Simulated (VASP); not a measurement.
WS$_{2}$ (relaxed from the layer:2H-MoS2 structure): the band gap from VASP (plane waves, PAW) at several levels of theory. Gaps are without spin-orbit coupling. Each level names the geometry it ran on: its own relaxed one or PBE's, both at the volume of the starting cell. A gap is the smallest over the k-mesh and a band path; hybrids may have named points in place of the path, and GW has the mesh alone. The cell holds a wide vacuum, so values per volume refer to the whole cell.

| level | band gap (eV) |
|---|---|
| r2SCAN (own geometry) | 1.90 |
| HSE06 (PBE's geometry) | 2.32 |

The cell of the r2SCAN run:

```yaml
crystal:
  lattice:
    - [3.18375, 0.00000, 0.00000]
    - [-1.59187, 2.75721, 0.00000]
    - [0.00000, 0.00000, 19.09414]
  atoms:
    - { symbol: W, position: [0.66667, 0.33333, 0.50000] }
    - { symbol: S, position: [0.33333, 0.66667, 0.41833] }
    - { symbol: S, position: [0.33333, 0.66667, 0.58167] }
```

Only levels that ran to the end are used. Left out are those held back, those with too coarse a band path, GW runs whose mesh misses a band edge, hybrids' fits of cells that aren't cubic and levels without matching references; a question may draw on a part of the rest.

The cell is a sheet or thin cut with vacuum, built from a generated structure.
